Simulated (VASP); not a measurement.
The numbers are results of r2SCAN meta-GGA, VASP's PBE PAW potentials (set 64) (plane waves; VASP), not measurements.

VASP ran on this input.

INCAR:
```
SYSTEM = ZrN
PREC = Accurate
ENCUT = 520
EDIFF = 1E-7
NELM = 100
ALGO = Normal
LREAL = .FALSE.
LASPH = .TRUE.
ISMEAR = 1
SIGMA = 0.1
METAGGA = R2SCAN
LMIXTAU = .TRUE.
LMAXMIX = 4
LWAVE = .FALSE.
LCHARG = .FALSE.
ISIF = 2
```

File POSCAR:
```
ZrN
2.2935710
  0.0000000000   1.0000001967   1.0000001967
  1.0000001967   0.0000000000   1.0000001967
  1.0000001967   1.0000001967   0.0000000000
Zr N
1 1
Cartesian
  0.0000000000   0.0000000000   0.0000000000
  1.0000001967   1.0000001967   1.0000001967
```

**KPOINTS**
```
K-points
0
G
14 14 14
0 0 0
```

POTCAR, in this order: Zr_sv N (PBE.64 set). Program: vasp_std.

What VASP printed:

OUTCAR:
```
 ion  position               nearest neighbor table
   1  0.000  0.000  0.000-   2 2.29   2 2.29   2 2.29   2 2.29   2 2.29   2 2.29
   2  0.500  0.500  0.500-   1 2.29   1 2.29   1 2.29   1 2.29   1 2.29   1 2.29
  LATTYP: Found a face centered cubic cell.
 ALAT       =     4.5871429024
 Subroutine PRICEL returns:
 Original cell was already a primitive cell.
 Subroutine GETGRP returns: Found 48 space group operations
The static configuration has the point symmetry O_h .
The dynamic configuration has the point symmetry O_h .
 Subroutine INISYM returns: Found 48 space group operations
 Subroutine IBZKPT returns following result:
 Found    104 irreducible k-points:

 Following reciprocal coordinates:
            Coordinates               Weight
  0.000000  0.000000  0.000000      1.000000
  0.071429  0.000000  0.000000      8.000000
  0.142857  0.000000  0.000000      8.000000
  0.214286  0.000000  0.000000      8.000000
  0.285714  0.000000  0.000000      8.000000
  0.357143  0.000000  0.000000      8.000000
  0.428571  0.000000  0.000000      8.000000
  0.500000  0.000000  0.000000      4.000000
  0.071429  0.071429  0.000000      6.000000
  0.142857  0.071429  0.000000     24.000000
  0.214286  0.071429  0.000000     24.000000
  0.285714  0.071429  0.000000     24.000000
  0.357143  0.071429  0.000000     24.000000
  0.428571  0.071429  0.000000     24.000000
  0.500000  0.071429  0.000000     24.000000
 -0.428571  0.071429  0.000000     24.000000
 -0.357143  0.071429  0.000000     24.000000
 -0.285714  0.071429  0.000000     24.000000
 -0.214286  0.071429  0.000000     24.000000
 -0.142857  0.071429  0.000000     24.000000
 -0.071429  0.071429  0.000000     12.000000
  0.142857  0.142857  0.000000      6.000000
  0.214286  0.142857  0.000000     24.000000
  0.285714  0.142857  0.000000     24.000000
...
```

**OSZICAR**
```
       N       E                     dE             d eps       ncg     rms          rms(c)
DAV:   1     0.110672521454E+03    0.11067E+03   -0.97716E+03  2496   0.144E+03
DAV:   2    -0.387594947767E+02   -0.14943E+03   -0.14240E+03  2972   0.382E+02
DAV:   3    -0.463172544958E+02   -0.75578E+01   -0.73815E+01  3572   0.806E+01
DAV:   4    -0.466451710855E+02   -0.32792E+00   -0.32740E+00  3440   0.152E+01
DAV:   5    -0.466530291091E+02   -0.78580E-02   -0.78571E-02  3472   0.194E+00    0.236E+01
DAV:   6    -0.350539200791E+02    0.11599E+02   -0.12746E+01  3212   0.367E+01    0.721E+00
DAV:   7    -0.361036983875E+02   -0.10498E+01   -0.79907E-01  2840   0.909E+00    0.468E+00
DAV:   8    -0.349299930184E+02    0.11737E+01   -0.79626E-01  2848   0.113E+01    0.132E+00
DAV:   9    -0.358373738860E+02   -0.90738E+00   -0.43628E-01  2800   0.779E+00    0.130E+00
DAV:  10    -0.358348020502E+02    0.25718E-02   -0.72105E-02  3020   0.219E+00    0.825E-01
DAV:  11    -0.358358963389E+02   -0.10943E-02   -0.67280E-03  2956   0.687E-01    0.448E-01
DAV:  12    -0.358343341722E+02    0.15622E-02   -0.15589E-02  3156   0.127E+00    0.108E-01
DAV:  13    -0.358349647577E+02   -0.63059E-03   -0.14725E-03  3384   0.328E-01    0.131E-01
DAV:  14    -0.358349596093E+02    0.51483E-05   -0.31303E-05  3208   0.489E-02    0.130E-01
DAV:  15    -0.358349768259E+02   -0.17217E-04   -0.69755E-04  2904   0.217E-01    0.147E-01
DAV:  16    -0.358347459385E+02    0.23089E-03   -0.63755E-04  3116   0.197E-01    0.590E-02
DAV:  17    -0.358348320259E+02   -0.86087E-04   -0.49305E-04  3100   0.164E-01    0.499E-02
DAV:  18    -0.358348348351E+02   -0.28092E-05   -0.75106E-06  3012   0.292E-02    0.471E-02
DAV:  19    -0.358348329356E+02    0.18995E-05   -0.16107E-05  2904   0.388E-02    0.250E-02
DAV:  20    -0.358348288417E+02    0.40940E-05   -0.21041E-05  3104   0.443E-02    0.783E-03
DAV:  21    -0.358348307007E+02   -0.18590E-05   -0.19382E-06  2752   0.158E-02    0.457E-03
DAV:  22    -0.358348285098E+02    0.21909E-05   -0.12248E-06  3200   0.965E-03    0.348E-03
DAV:  23    -0.358348289845E+02   -0.47467E-06   -0.23259E-07  2140   0.456E-03    0.143E-03
DAV:  24    -0.358348289307E+02    0.53745E-07   -0.13668E-08  1284   0.139E-03
   1 F= -.35834829E+02 E0= -.35834557E+02  d E =-.815292E-03
```

OUTCAR:
```
------------------------ aborting loop because EDIFF is reached ----------------------------------------
  FORCE on cell =-STRESS in cart. coord.  units (eV):
  Direction    XX          YY          ZZ          XY          YZ          ZX
  --------------------------------------------------------------------------------------
  Total        0.0167120      0.0167120      0.0167120     -0.0000000     -0.0000000     -0.0000000
  in kB        1.1096135      1.1096135      1.1096135     -0.0000000     -0.0000000     -0.0000000
  external PRESSURE =       1.1096135 kB  Pullay stress =       0.0000000 kB
  volume of cell :       24.13
      direct lattice vectors                 reciprocal lattice vectors
     0.000000000  2.293571451  2.293571451    -0.218000621  0.218000621  0.218000621
     2.293571451  0.000000000  2.293571451     0.218000621 -0.218000621  0.218000621
     2.293571451  2.293571451  0.000000000     0.218000621  0.218000621 -0.218000621
 POSITION                                       TOTAL-FORCE (eV/Angst)
 -----------------------------------------------------------------------------------
      0.00000      0.00000      0.00000         0.000000     -0.000000     -0.000000
      2.29357      2.29357      2.29357        -0.000000      0.000000      0.000000
 -----------------------------------------------------------------------------------
    total drift:                                0.000000     -0.000000     -0.000000
  FREE ENERGIE OF THE ION-ELECTRON SYSTEM (eV)
  ---------------------------------------------------
  free  energy   TOTEN  =       -35.8348289307 eV

  energy  without entropy=      -35.8340136384  energy(sigma->0) =      -35.83455717
```
(Selected blocks of OUTCAR.)

The compound is ZrN in the rock salt structure. It was relaxed first. The electron count is odd and the run is not spin-polarised, which forces a metal.
